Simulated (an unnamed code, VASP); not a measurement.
## Si2WN4 (WSi2N4 bilayer, AB) in two plane-wave programs

One calculation is typed for both programs; each brings its own data sets. How far apart do they land? Of the first pair: The structure shown is the start of the unnamed-code relaxation below; VASP solves that cell, so the two are compared at the walk's first step.

Method: plane waves, with VASP 6.6.1 beside it; PBE with D4, in the unnamed code.

## 1. The starting structure

The cell holds 14 atoms: 8 N, 4 Si and 2 W. Its edges and angles: a = 2.920 Å, b = 2.920 Å, c = 65.802 Å, α = 90.0°, β = 90.0°, γ = 120.0°. Vacuum lies along c.

Structure file:

```
N Si W
1.0
     2.92000    0.00000    0.00000
    -1.46000    2.52879    0.00000
     0.00000    0.00000   65.80204
N Si W
8 4 2
Direct
  0.00000 0.00000 0.36777
  0.33333 0.66667 0.40150
  0.33333 0.66667 0.44196
  0.00000 0.00000 0.47568
  0.33333 0.66667 0.52432
  0.66667 0.33333 0.55804
  0.66667 0.33333 0.59850
  0.33333 0.66667 0.63223
  0.33333 0.66667 0.37490
  0.33333 0.66667 0.46855
  0.66667 0.33333 0.53145
  0.66667 0.33333 0.62510
  0.00000 0.00000 0.42173
  0.33333 0.66667 0.57827
```

## 2. The unnamed code: relaxation, PBE with D4

The unnamed code runs on its default PAW (the set named soft_2) files.

The two programs are compared at the cell with which this relaxation starts, whose forces are those of its first step.

input.yaml

```yaml
crystal:
  lattice:
    - [2.92, 0.0, 0.0]
    - [-1.46, 2.5287941791, 0.0]
    - [0.0, 0.0, 65.8020441666]
  atoms:
    - { symbol: "N", position: [0.0, 0.0, 0.3677697297] }
    - { symbol: Si, position: [0.3333333333, 0.6666666667, 0.3749037373] }
    - { symbol: "N", position: [0.3333333333, 0.6666666667, 0.4014986558] }
    - { symbol: W, position: [0.0, 0.0, 0.4217271879] }
    - { symbol: "N", position: [0.3333333333, 0.6666666667, 0.4419557199] }
    - { symbol: Si, position: [0.3333333333, 0.6666666667, 0.4685506384] }
    - { symbol: "N", position: [0.0, 0.0, 0.475684646] }
    - { symbol: "N", position: [0.3333333333, 0.6666666667, 0.524315354] }
    - { symbol: Si, position: [0.6666666667, 0.3333333333, 0.5314493616] }
    - { symbol: "N", position: [0.6666666667, 0.3333333333, 0.5580442801] }
    - { symbol: W, position: [0.3333333333, 0.6666666667, 0.5782728121] }
    - { symbol: "N", position: [0.6666666667, 0.3333333333, 0.5985013442] }
    - { symbol: Si, position: [0.6666666667, 0.3333333333, 0.6250962627] }
    - { symbol: "N", position: [0.3333333333, 0.6666666667, 0.6322302703] }
  periodic: [true, true, false]
kpoints:
  mp_grid: { grid: [12, 12, 1] }
hamiltonian:
  xc: pbe
  dispersion: d4
scf:
  occupations: { method: fermi_dirac, width: 0.05 }
  convergence: { dr2_threshold: 1.0e-09 }
relax:
  f_tol: 0.004
  max_steps: 90
  cell: {}
output:
  write_potential: true
  write_density: true
  volumetric_format: npy
```

Run with:

```console
> dft run input.yaml --threads 4 --pin off --max-ram 6144MiB --backend cpu --events-out ev --progress --plain --runs-dir out
```

Numbers of over 12 decimals in the logs are rounded to 6 here.

Output:

```text
Warning: relax.cell: scf.convergence.dr2_threshold = 1e-9 eV is looser than the 1.86449881427e-10 eV advised for a relaxation that steers and ends on the stress (1e-10 eV for each atom of the cell: 14, times the square of relax.cell.stress_2d_tol = 0.05 N/m over 27.4 Å (the atoms' height at the walk's start and 5 Å past either face), 1.825e-2 GPa, over a crystal's default 0.05). What an SCF threshold leaves in a stress goes as its square root, and in the free energy as the threshold itself, and one threshold admits the most on a small cell: [figures from the program's tests cut] Set scf.convergence.dr2_threshold to 1.86449881427e-10 eV or tighter. [rest of the remark cut]
Engine: dft, x86_64-unknown-linux-gnu
Pseudopotentials: kind: paw
Pseudopotential: N, paw, valence charge 5, recommended cutoff 420 eV (normal), N.paw
Pseudopotential: Si, paw, valence charge 4, recommended cutoff 420 eV (normal), Si.paw
Pseudopotential: W, paw, valence charge 14, recommended cutoff 420 eV (normal), W.paw
Functional definition: PBE
  parameter kappa = 0.804
  parameter beta = 0.066725
  exchange = pbe_x(kappa = kappa, mu = beta*pi^2/3)
  correlation = pbe_c(beta = beta)
Crystal: 14 atoms, lattice volume = 485.887 Å³
Basis set: ecut = 420 eV, 9399 PW (Γ), exchange–correlation on 40×40×900 points (8 copies of the dense FFT grid, shifted against one another)
Bands: 56, of which v1, the nominal top of the filled ones, is band 42 counted from 1 (41 counted from 0)
Symmetry: 6 space group operations
Space group: P3m1 (ITA 156), of the structure as read, at distance tolerance 7.9e-5 Å
k-points: 19 of 144 (time reversal used)
Non-local potential: N, projectors of the file, l = 0: 2, l = 1: 2, l = 2: 1
Non-local potential: Si, projectors of the file, l = 0: 2, l = 1: 2, l = 2: 2
Non-local potential: W, projectors of the file, l = 0: 3, l = 1: 2, l = 2: 2, l = 3: 1
PAW form: soft (Blöchl's): semilocal exchange-correlation on the pseudo side does not see the compensation charge
PAW one-centre angular grid: N, 110 points (default); XC on 64 Gauss nodes
PAW one-centre angular grid: Si, 110 points (default); XC on 64 Gauss nodes
PAW one-centre angular grid: W, 590 points (default); XC on 64 Gauss nodes
Initial density: superposition of atomic densities (neutral atoms: chi_scale 0, normalization atom), corrected by the library's trained network
Initial wavefunctions: pseudopotential atomic-orbital guess
Functional: x = pbe(κ = 0.804, μ = 0.219515), c = pbe(β = 0.066725)
SCF iter   1: F=—  HF=-26401.477753 eV  |F-HF|=—  |Δ(HF+E_count)|=         —  Δρ=3.19e-3  dr2=2.35e-2  ethr=1.77e-3  ⟨swp⟩=13.6  Hψ=8464  notcnv=0  defer=37
preconditioner: auto → Resta (q_TF=auto, 2.036 Å⁻¹)  ε∞=2.4  [insulator: Δε(μ)=2.495 eV  Ē_g=11.942 eV  σ=0.050 eV  W_gap=1.00  n_scr=42 (ndim 8)  ℏωp=13.9 eV  f_vac=0.684  D(μ)=0.00/eV (n_scr^D=0)  ε∞_Penn≈2.4  vacuum switching on, ρ_ref=1.0e-2 e/Å³]
SCF iter   2: F=—  HF=-26401.485089 eV  |F-HF|=—  |Δ(HF+E_count)|=   7.34e-3  Δρ=1.71e-3  dr2=9.87e-3  ethr=2.79e-5  ⟨swp⟩=3.9  Hψ=3032  notcnv=0  defer=149
SCF iter   3: F=—  HF=-26401.488662 eV  |F-HF|=—  |Δ(HF+E_count)|=   3.57e-3  Δρ=1.05e-3  dr2=1.38e-2  ethr=1.18e-5  ⟨swp⟩=3.2  Hψ=2081  notcnv=0  defer=149
SCF iter   4: F=—  HF=-26401.488348 eV  |F-HF|=—  |Δ(HF+E_count)|=   3.14e-4  Δρ=2.30e-4  dr2=6.04e-4  ethr=1.18e-5  ⟨swp⟩=2.3  Hψ=1380  notcnv=0  defer=149
SCF iter   5: F=—  HF=-26401.488426 eV  |F-HF|=—  |Δ(HF+E_count)|=   7.77e-5  Δρ=1.08e-4  dr2=5.36e-5  ethr=7.19e-7  ⟨swp⟩=3.5  Hψ=2195  notcnv=0  defer=149
SCF iter   6: F=—  HF=-26401.488520 eV  |F-HF|=—  |Δ(HF+E_count)|=   9.44e-5  Δρ=5.60e-5  dr2=1.72e-5  ethr=6.38e-8  ⟨swp⟩=3.3  Hψ=2069  notcnv=0  defer=149
SCF iter   7: F=—  HF=-26401.488510 eV  |F-HF|=—  |Δ(HF+E_count)|=   9.61e-6  Δρ=2.04e-5  dr2=4.77e-6  ethr=2.05e-8  ⟨swp⟩=3.4  Hψ=2091  notcnv=0  defer=149
SCF iter   8: F=—  HF=-26401.488606 eV  |F-HF|=—  |Δ(HF+E_count)|=   9.53e-5  Δρ=1.03e-5  dr2=1.13e-6  ethr=5.68e-9  ⟨swp⟩=3.1  Hψ=1755  notcnv=0  defer=154
SCF iter   9: F=—  HF=-26401.488606 eV  |F-HF|=—  |Δ(HF+E_count)|=   2.46e-8  Δρ=5.41e-6  dr2=1.86e-7  ethr=1.34e-9  ⟨swp⟩=3.2  Hψ=1850  notcnv=0  defer=154
SCF iter  10: F=—  HF=-26401.488606 eV  |F-HF|=—  |Δ(HF+E_count)|=   1.15e-7  Δρ=2.11e-6  dr2=1.61e-8  ethr=2.21e-10  ⟨swp⟩=3.1  Hψ=1938  notcnv=0  defer=154
[...]
basis re-selected at this cell: Δ(F+E_penalty+E_count) = +1.011e-4 eV, ΔP = -0.002 N/m vs the last step (what re-selecting the basis moved, of the pressure what is left beyond the Pulay correction that the steps carried, after the strain that the cell walked since its last selection, with what the two solves' SCF thresholds leave and, on support functions, any second-order correction that the steps lacked; it is no m [...]
WARN: The output density's exchange-correlation potential varies sharply where the density is thin. Do not read a vacuum level from v_tot or v_xc, or from such a field of the output density. On a cell that repeats whose density bears no net charge and no dipole along the vacuum's axis use v_es (v_loc + v_h of the components); under efield.dipole_correction with no amplitude use v_es + v_field, which holds any externa [...]
SCF converged after 5 iterations
Free energy (F): -26401.934581 eV
Harris-Foulkes:  -26401.934581 eV  (|F-HF|=2.62e-10)
Internal energy: -26401.934581 eV  (E = F + TS)
E sigma→0 (E₀):  -26401.934581 eV
Fermi energy:    -4.136707 eV
--- Per-component energies (eV) ---
  E_band       = -1724.643045
  E_kinetic    = 2154.488778
  E_local      = -899178.912190  (includes V_loc(G=0)·N_el)
  E_nonlocal   = 459.597056
  E_hartree    = 448274.041086
  E_xc         = -1247.670079
  E_vxc        = -1292.295948  (∫ρ·V_xc dr)
  E_paw        = -20196.721042  (= ΣΔE_a)
  E_vpaw       = -415.596710  (= ΣTr[D̂ρ^β])
  E_aug_tail   = 0.000702  (compensation charges beyond the density's cutoff)
  E_ewald      = 443337.718307
  E_disp       = -4.477199  (pairwise vdW)
  E_smearing   = -0.000000  (= −TS)
  E_closure    = 0.000000  (closes the sum)
  Σ components = -26401.934581   (vs F -26401.934581, Δ=0.00e0)
--- Forces (eV/Å), atoms counted from 1 ---
  atom   1  N      0.00000000    -0.00000000    -0.00012754
  atom   2  Si     0.00000000     0.00000000     0.00014544
  atom   3  N      0.00000000    -0.00000000    -0.00014584
  atom   4  W      0.00000000    -0.00000000     0.00000595
  atom   5  N      0.00000000    -0.00000000    -0.00007132
  atom   6  Si     0.00000000     0.00000000     0.00003717
  atom   7  N      0.00000000    -0.00000000    -0.00010082
  atom   8  N      0.00000000    -0.00000000     0.00009763
  atom   9  Si     0.00000000     0.00000000    -0.00003002
  atom  10  N     -0.00000000    -0.00000000     0.00008241
  atom  11  W     -0.00000000    -0.00000000    -0.00002915
  atom  12  N      0.00000000    -0.00000000     0.00015261
  atom  13  Si     0.00000000     0.00000000    -0.00014187
  atom  14  N      0.00000000    -0.00000000     0.00012480
  max |Σ_I F_I| component: 5.59e-7 eV/Å
--- 2D stress c σ (N/m, compression-positive) ---
       -0.007234       0.000000      -0.000000
        0.000000      -0.007234      -0.000000
       -0.000000      -0.000000      -0.000000
  P = ½ c Tr σ = -0.0072 N/m
--- Band table (eV; the first three rows and the last of 19) ---
  k-point 0: bands = [... 38 lower, -7.7514, -7.5478, -5.4037, -5.2307, -2.2852, -2.2852, -2.1369, -2.1369, ... 10 higher]
  k-point 1: bands = [... 38 lower, -7.7132, -7.4574, -5.4887, -5.3321, -2.4960, -2.3366, -2.2863, -2.1379, ... 10 higher]
  k-point 2: bands = [... 38 lower, -7.7833, -7.5262, -5.8951, -5.7466, -2.5859, -2.4117, -2.2574, -2.1088, ... 10 higher]
  k-point 18: bands = [... 38 lower, -7.0402, -6.8935, -5.7200, -5.5724, -2.9484, -2.7989, -1.9338, -1.8061, ... 10 higher]
  ° read free of the cell's end (the report's vacuum.weakly_bound_levels)
--- Relaxed structure (8 steps of the walk, 8 accepted, 2 SCFs on fresh bases) ---
  F+E_penalty+E_count = -26401.93458093 eV   max|allowed force component| = 1.526e-4 eV/Å   (the final SCF, on the basis selected at the relaxed cell)
  cell:  # Å, volume = 475.6458 Å³
    - [2.889062, 0.0, 0]
    - [-1.444531, 2.502001, 0]
    - [0, 0, 65.8020441666]
  atoms:
    - { symbol: N, position: [5.020554503477139e-17, -7.552537548908391e-19, 0.370508] }
    - { symbol: Si, position: [0.333333, 0.666667, 0.378438] }
    - { symbol: N, position: [0.333333, 0.666667, 0.405039] }
    - { symbol: W, position: [4.9490183218435504e-17, -7.552537548908488e-19, 0.424218] }
    - { symbol: N, position: [0.333333, 0.666667, 0.443396] }
    - { symbol: Si, position: [0.333333, 0.666667, 0.469992] }
    - { symbol: N, position: [4.8550658037652316e-17, -7.552537548908481e-19, 0.477850] }
    - { symbol: N, position: [0.333333, 0.666667, 0.522136] }
    - { symbol: Si, position: [0.666667, 0.333333, 0.530013] }
    - { symbol: N, position: [0.666667, 0.333333, 0.556607] }
    - { symbol: W, position: [0.333333, 0.666667, 0.575783] }
    - { symbol: N, position: [0.666667, 0.333333, 0.594962] }
    - { symbol: Si, position: [0.666667, 0.333333, 0.621564] }
    - { symbol: N, position: [0.333333, 0.666667, 0.629493] }
```

It took 89 s on 4 threads of Intel Xeon 6975P-C (Granite Rapids), shared host; peak memory 1.3 GiB.

(Part 1 of 2 ends here.)

[Lines on the potential files, build, host, timing and source positions are cut from VASP's logs without a mark.]

[Logs are printed without paths, hosts, clocks, repeated set-up lines and the standing remarks that a program may print on its own settings, such as how far it seeks lower states.]

[Hosts, paths, dates, database ids (printed as entryN), source tags and the programs' standing remarks are cut or masked in the printed files.]

[VASP runs that did not converge can be left out without a line of their own.]
